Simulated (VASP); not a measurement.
Given:

```
CELL_PARAMETERS angstrom
      3.18943     0.00000     0.00000
     -3.18943     3.18943     0.00000
      0.00000     0.00000    22.67170
ATOMIC_POSITIONS crystal
  Mn 0.00000 0.00000 0.45095
  Mn 0.00000 0.50000 0.35286
  Mn 0.00000 0.00000 0.64714
  Mn 0.00000 0.50000 0.54905
  O  0.00000 0.50000 0.45095
  O  0.00000 0.00000 0.35286
  O  0.00000 0.50000 0.64714
  O  0.00000 0.00000 0.54905
```

The numbers are results of PBEsol GGA + U (Dudarev), VASP's PBE PAW potentials (set 64) (plane waves; VASP), not measurements. Settings: 400 eV cut-off, 9×9×1 Γ-centred mesh, Gaussian smearing of 0.20 eV, potentials Mn_pv O, U − J: Mn 3.90 eV.

The cell holds a wide vacuum, so values per volume refer to the whole cell. The run has a spin-polarised start. Other spin orders were not tried in this run.

**Question.** Predict the cell moment, energy per atom (σ→0), largest force, band gap (on the k-mesh) with the smallest direct gap where there is one.

**Answer.** 
```yaml
band gap (on the k-mesh): none (metal, semimetal or under 0.01 eV)
cell_moment: 20.00 μB
energy per atom (σ→0): -7.994 eV/atom
largest_force: 0.00507 Ha/bohr
```

**Question.** Give the moment on each site (PAW-sphere projection).

**Answer.** 
```tsv
site	moment (μB)
Mn1	4.61
Mn2	4.62
Mn3	4.62
Mn4	4.61
O5	0.15
O6	0.09
O7	0.09
O8	0.15
```

Total energies compare only between runs with the same potentials, cut-off and functional.

The cell is an unrelaxed four-layer slab of rocksalt MnO with vacuum. Bulk MnO is an antiferromagnetic insulator, so the missing gap belongs to this ferromagnetic slab and says nothing about the ground state of MnO.
